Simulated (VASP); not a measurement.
# V3Ge (space group Pm-3n): computed properties

These are r2SCAN meta-GGA, VASP's PBE PAW potentials (set 64) (plane waves; VASP) values and carry that method's errors.

```json
{
 "space_group": "Pm-3n (223)",
 "cell": "a = 4.732 Å, b = 4.732 Å, c = 4.732 Å, α = 90.00°, β = 90.00°, γ = 90.00°",
 "volume_per_atom": "13.24 Å³/atom",
 "band gap (over mesh and band path)": "none (metal, semimetal or under 0.01 eV)",
 "cell_moment": "1.74 μB",
 "density": "7.07 g/cm³"
}
```

```cif
data_Ge2V6
_chemical_formula_sum 'V6 Ge2'
_space_group_name_H-M_alt 'Pm-3n'
_space_group_IT_number 223
_space_group_name_Hall '-P 4n 2 3'
_cell_length_a 4.73201
_cell_length_b 4.73201
_cell_length_c 4.73201
_cell_angle_alpha 90.000
_cell_angle_beta 90.000
_cell_angle_gamma 90.000
loop_
_atom_site_label
_atom_site_type_symbol
_atom_site_symmetry_multiplicity
_atom_site_Wyckoff_symbol
_atom_site_fract_x
_atom_site_fract_y
_atom_site_fract_z
_atom_site_occupancy
V1 V 6 c 0.00000 0.50000 0.25000 1
Ge1 Ge 2 a 0.00000 0.00000 0.00000 1
```

The run has a spin-polarised start and ended ferromagnetic. Real V3Ge is a superconductor without magnetic order, so the moment is a miss of this level of theory, not a property of the material.

The structure comes from a computed database's V3Ge entry (Pm-3n); how it stands against other phases isn't given here. It was relaxed first. Symmetry was kept, so distortions that lower it aren't found.
